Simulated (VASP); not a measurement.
Computed with LDA (Ceperley-Alder, Perdew-Zunger), VASP's LDA PAW potentials (set 64) (plane waves; VASP).

Input for VASP

KPOINTS:
```
Automatic mesh
0
gamma
  2 2 2
0 0 0
```

**POSCAR**
```
ZnF2
1
    4.7560830000     0.0000000000     0.0000000000
    0.0000000000     4.7560830000     0.0000000000
    0.0000000000     0.0000000000     3.1682920000
Zn F
2 4
Direct
  0.5000000000   0.5000000000   0.5000000000
  0.0000000000   0.0000000000   0.0000000000
  0.6968600000   0.6968600000   0.0000000000
  0.3031400000   0.3031400000   0.0000000000
  0.8031400000   0.1968600000   0.5000000000
  0.1968600000   0.8031400000   0.5000000000
```

### INCAR
```
SYSTEM=ZnF2
PREC=Accurate; ENCUT=320; LREAL=.FALSE.
LASPH=.TRUE.
EDIFF=1E-04; NELM=100; ALGO=Normal
LMAXMIX=4
ISMEAR=0; SIGMA=0.5
ISIF=2
LWAVE=.FALSE.; LCHARG=.FALSE.
```

POTCAR, in this order: Zn F (LDA.64 set). Program: vasp_std.

The run wrote:

**OSZICAR**
```
       N       E                     dE             d eps       ncg     rms          rms(c)
DAV:   1     0.476988204007E+03    0.47699E+03   -0.20923E+04   372   0.163E+03
DAV:   2     0.210791435058E+02   -0.45591E+03   -0.43906E+03   414   0.429E+02
DAV:   3    -0.282700526233E+02   -0.49349E+02   -0.49118E+02   435   0.162E+02
DAV:   4    -0.290667290714E+02   -0.79668E+00   -0.79629E+00   428   0.223E+01
DAV:   5    -0.290735612819E+02   -0.68322E-02   -0.68316E-02   428   0.190E+00    0.133E+01
DAV:   6    -0.271750692346E+02    0.18985E+01   -0.38001E+00   581   0.347E+01    0.884E+00
DAV:   7    -0.270704328617E+02    0.10464E+00   -0.14804E+00   388   0.871E+00    0.466E+00
DAV:   8    -0.270397837102E+02    0.30649E-01   -0.65637E-01   524   0.137E+01    0.140E+00
DAV:   9    -0.269987422083E+02    0.41042E-01   -0.14948E-01   535   0.100E+01    0.212E-01
DAV:  10    -0.269998997156E+02   -0.11575E-02   -0.19870E-02   526   0.155E+00    0.616E-02
DAV:  11    -0.270000649932E+02   -0.16528E-03   -0.13742E-03   414   0.244E-01    0.213E-02
DAV:  12    -0.270000729804E+02   -0.79872E-05   -0.13092E-05   221   0.396E-02
   1 F= -.27000073E+02 E0= -.27000071E+02  d E =-.323211E-05
```

### OUTCAR
```
------------------------ aborting loop because EDIFF is reached ----------------------------------------
  FORCE on cell =-STRESS in cart. coord.  units (eV):
  Direction    XX          YY          ZZ          XY          YZ          ZX
  --------------------------------------------------------------------------------------
  Total      -26.5799960    -26.5799960    -25.7566692      0.0000000      0.0000000      0.0000000
  in kB     -594.2120343   -594.2120343   -575.8060597      0.0000000      0.0000000      0.0000000
  external PRESSURE =    -588.0767095 kB  Pullay stress =       0.0000000 kB
  volume of cell :       71.67
      direct lattice vectors                 reciprocal lattice vectors
     4.756083000  0.000000000  0.000000000     0.210257054  0.000000000  0.000000000
     0.000000000  4.756083000  0.000000000     0.000000000  0.210257054  0.000000000
     0.000000000  0.000000000  3.168292000     0.000000000  0.000000000  0.315627474
 POSITION                                       TOTAL-FORCE (eV/Angst)
 -----------------------------------------------------------------------------------
      2.37804      2.37804      1.58415        -0.000000      0.000000      0.000000
      0.00000      0.00000      0.00000        -0.000000      0.000000      0.000000
      3.31432      3.31432      0.00000        -0.107503     -0.107503      0.000000
      1.44176      1.44176      0.00000         0.107503      0.107503     -0.000000
      3.81980      0.93628      1.58415         0.107503     -0.107503      0.000000
      0.93628      3.81980      1.58415        -0.107503      0.107503     -0.000000
 -----------------------------------------------------------------------------------
    total drift:                                0.000000      0.000000      0.000000
  FREE ENERGIE OF THE ION-ELECTRON SYSTEM (eV)
  ---------------------------------------------------
  free  energy   TOTEN  =       -27.0000729804 eV

  energy  without entropy=      -27.0000697483  energy(sigma->0) =      -27.00007136
```
(Selected blocks of OUTCAR.)

At this cut-off the stress carries a Pulay error, which pulls relaxed volumes low.

The structure comes from a computed database's ZnF2 entry; how it stands against other phases isn't given here. The cell was not relaxed at this level. The k-mesh is coarse (spacing up to 0.99 per Å, 2π included), so the numbers may not be converged in it. The run is one of a series of settings (EDIFF = 1E-04, ENCUT = 320, GGA removed, SIGMA = 0.5, KPOINTS 2×2×2 Γ-centred mesh, POTCAR Zn F (LDA.64 set) against the base run), some of them coarse on purpose.
